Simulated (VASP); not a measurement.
Computed with optB88-vdW, VASP's PBE PAW potentials (set 64) (plane waves; VASP).

A VASP calculation is set up with these files.

### INCAR
```
# general
SYSTEM    =  PbI2
PREC      =  Accurate
ENCUT     =  520
LREAL     =  .False.
LASPH     =  .True.

# electronic loop
EDIFF     =  1E-6
NELM      =  100
ALGO      =  Normal
LMAXMIX   =  4

# smearing
ISMEAR    =  0
SIGMA     =  0.05

# functional
GGA       =  BO
LUSE_VDW  =  .True.
AGGAC     =  0.0
PARAM1    =  0.1833333333
PARAM2    =  0.22

# ions
IBRION    =  2
NSW       =  60
ISIF      =  3
EDIFFG    =  -0.02

# output
LWAVE     =  .False.
LCHARG    =  .False.
```

**POSCAR**
```
PbI2
1.0
  2.2712606405  -3.9339389835   0.0000000000
  2.2712606405   3.9339389835   0.0000000000
  0.0000000000   0.0000000000   6.9582270151
Pb I
1 2
Cart
  2.2712606405  -3.9339389835   0.0000000000
  2.2712606405   1.3113156171   1.8613247788
  2.2712606405  -1.3113156171   5.0969022363
```

KPOINTS:
```
K-points
0
Gamma
5 5 3
0 0 0
```

POTCAR, in this order: Pb_d I (PBE.64 set). Program: vasp_std.

Output

**OSZICAR**
```
       N       E                     dE             d eps       ncg     rms          rms(c)
DAV:   1     0.246419100802E+03    0.24642E+03   -0.12122E+04   432   0.139E+03
DAV:   2     0.195498447539E+02   -0.22687E+03   -0.22109E+03   506   0.330E+02
DAV:   3    -0.899574704655E+00   -0.20449E+02   -0.20238E+02   532   0.109E+02
DAV:   4    -0.166967595017E+01   -0.77010E+00   -0.76877E+00   586   0.257E+01
DAV:   5    -0.168832805449E+01   -0.18652E-01   -0.18650E-01   532   0.315E+00    0.344E+00
DAV:   6    -0.148919868909E+01    0.19913E+00   -0.53153E-01   546   0.489E+00    0.227E+00
DAV:   7    -0.148617958397E+01    0.30191E-02   -0.18131E-01   540   0.214E+00    0.105E+00
DAV:   8    -0.148863643763E+01   -0.24569E-02   -0.21237E-02   454   0.140E+00    0.216E-01
DAV:   9    -0.148875275724E+01   -0.11632E-03   -0.31233E-03   466   0.445E-01    0.876E-02
DAV:  10    -0.148889272295E+01   -0.13997E-03   -0.37391E-04   460   0.159E-01    0.307E-02
DAV:  11    -0.148891122018E+01   -0.18497E-04   -0.40742E-05   480   0.436E-02    0.124E-02
DAV:  12    -0.148891211509E+01   -0.89491E-06   -0.11607E-05   454   0.215E-02    0.335E-03
DAV:  13    -0.148891204801E+01    0.67083E-07   -0.61521E-07   250   0.533E-03
   1 F= -.14889120E+01 E0= -.14889120E+01  d E =-.148891E+01
       N       E                     dE             d eps       ncg     rms          rms(c)
DAV:   1    -0.196836453810E+01   -0.47945E+00   -0.14596E+01   540   0.559E+01    0.356E+00
DAV:   2    -0.158611696141E+01    0.38225E+00   -0.78994E-01   550   0.121E+01    0.141E+00
DAV:   3    -0.150957029077E+01    0.76547E-01   -0.29431E-01   554   0.692E+00    0.521E-01
DAV:   4    -0.150917250630E+01    0.39778E-03   -0.55343E-03   482   0.584E-01    0.441E-01
DAV:   5    -0.150853132973E+01    0.64118E-03   -0.20495E-03   550   0.360E-01    0.126E-01
DAV:   6    -0.150851753674E+01    0.13793E-04   -0.16260E-04   570   0.115E-01    0.364E-02
DAV:   7    -0.150852077104E+01   -0.32343E-05   -0.88384E-06   454   0.228E-02    0.375E-03
DAV:   8    -0.150852118512E+01   -0.41408E-06   -0.61407E-07   256   0.668E-03
   2 F= -.15085212E+01 E0= -.15085212E+01  d E =-.196091E-01
       N       E                     dE             d eps       ncg     rms          rms(c)
DAV:   1    -0.152238734423E+01   -0.13867E-01   -0.39605E-01   540   0.862E+00    0.616E-01
DAV:   2    -0.151135008241E+01    0.11037E-01   -0.22909E-02   554   0.210E+00    0.233E-01
DAV:   3    -0.150930390143E+01    0.20462E-02   -0.79115E-03   554   0.112E+00    0.845E-02
DAV:   4    -0.150929575378E+01    0.81476E-05   -0.15643E-04   528   0.951E-02    0.675E-02
DAV:   5    -0.150928725867E+01    0.84951E-05   -0.54553E-05   550   0.619E-02    0.185E-02
DAV:   6    -0.150928806085E+01   -0.80219E-06   -0.34719E-06   452   0.149E-02
   3 F= -.15092881E+01 E0= -.15092881E+01  d E =-.203760E-01
       N       E                     dE             d eps       ncg     rms          rms(c)
DAV:   1    -0.150941058570E+01   -0.12333E-03   -0.39133E-03   542   0.866E-01    0.607E-02
DAV:   2    -0.150930329327E+01    0.10729E-03   -0.22518E-04   554   0.207E-01    0.233E-02
DAV:   3    -0.150928246687E+01    0.20826E-04   -0.78074E-05   554   0.112E-01    0.842E-03
DAV:   4    -0.150928188855E+01    0.57832E-06   -0.14370E-06   330   0.954E-03
   4 F= -.15092819E+01 E0= -.15092819E+01  d E =-.203698E-01
```

File OUTCAR:
```
------------------------ aborting loop because EDIFF is reached ----------------------------------------
  FORCE on cell =-STRESS in cart. coord.  units (eV):
  Direction    XX          YY          ZZ          XY          YZ          ZX
  --------------------------------------------------------------------------------------
  Total       -0.0157487     -0.0157487     -0.0049662      0.0000000      0.0000000      0.0000000
  in kB       -0.1951932     -0.1951933     -0.0615522      0.0000000      0.0000000      0.0000000
  external PRESSURE =      -0.1506462 kB  Pullay stress =       0.0000000 kB
  volume of cell :      129.27
      direct lattice vectors                 reciprocal lattice vectors
     2.300142713 -3.983964206  0.000000000     0.217377816 -0.125503136 -0.000000000
     2.300142713  3.983964206  0.000000000     0.217377816  0.125503136  0.000000000
    -0.000000000 -0.000000000  7.053244688    -0.000000000  0.000000000  0.141778719
  FREE ENERGIE OF THE ION-ELECTRON SYSTEM (eV)
  ---------------------------------------------------
  free  energy   TOTEN  =        -1.5092818886 eV

  energy  without entropy=       -1.5092818885  energy(sigma->0) =       -1.50928189

 reached required accuracy - stopping structural energy minimisation
```
(Selected blocks of OUTCAR.)

**CONTCAR**
```
PbI2
   1.00000000000000
     2.3001427127984728   -3.9839642061352647    0.0000000000000000
     2.3001427127984728    3.9839642061352647    0.0000000000000000
    -0.0000000000000000   -0.0000000000000000    7.0532446881094204
  Pb              I
     1     2
Direct
     1.0000000000000000    0.0000000000000000    0.0000000000000000
     0.3333330000000032    0.6666669999999968    0.2689724288800231
     0.6666669999999968    0.3333330000000032    0.7310275711199770
```

### OUTCAR
```
 val. band max:        2.1068187581   @ k =   0.0000   0.0000   0.3333

 cond. band min:       4.4753618152   @ k =   0.0000   0.0000   0.3333


 Fermi energy:         2.3170161145

 k-point     1 :       0.0000    0.0000    0.0000
  band No.  band energies     occupation
      1     -13.9416      2.00000
      2     -13.9416      2.00000
      3     -13.9255      2.00000
      4     -13.9211      2.00000
      5     -13.9211      2.00000
      6      -9.8358      2.00000
      7      -9.1588      2.00000
      8      -4.7836      2.00000
      9       1.0476      2.00000
     10       1.3272      2.00000
     11       1.3273      2.00000
     12       1.3908      2.00000
     13       1.3908      2.00000
     14       1.5681      2.00000
     15       4.6898      0.00000
     16       5.4945      0.00000
     17       5.4945      0.00000
     18       8.5354      0.00000

 k-point     2 :       0.2000   -0.0000    0.0000
  band No.  band energies     occupation
      1     -13.9519      2.00000
      2     -13.9376      2.00000
      3     -13.9247      2.00000
      4     -13.9209      2.00000
      5     -13.9196      2.00000
      6      -9.6755      2.00000
      7      -9.0954      2.00000
      8      -4.8826      2.00000
      9      -0.0157      2.00000
     10       0.5758      2.00000
     11       0.8033      2.00000
     12       1.5904      2.00000
     13       1.6412      2.00000
     14       1.9996      2.00000
     15       4.9758      0.00000
     16       5.5413      0.00000
     17       5.6690      0.00000
     18       8.4079      0.00000

 k-point     3 :       0.4000   -0.0000    0.0000
  band No.  band energies     occupation
      1     -13.9702      2.00000
      2     -13.9344      2.00000
      3     -13.9283      2.00000
      4     -13.9139      2.00000
      5     -13.9137      2.00000
      6      -9.3338      2.00000
      7      -9.0391      2.00000
      8      -5.1429      2.00000
      9      -0.4737      2.00000
...
```

Energy and stress use the plane-wave basis of the starting cell. Unless said otherwise, spin-orbit coupling is left out, though it shifts the bands of the heavy elements here.

The compound is PbI2 in the 1T layered structure. This run relaxes it. Symmetry was kept, so distortions that lower it aren't found. The start is the result of an earlier pass.
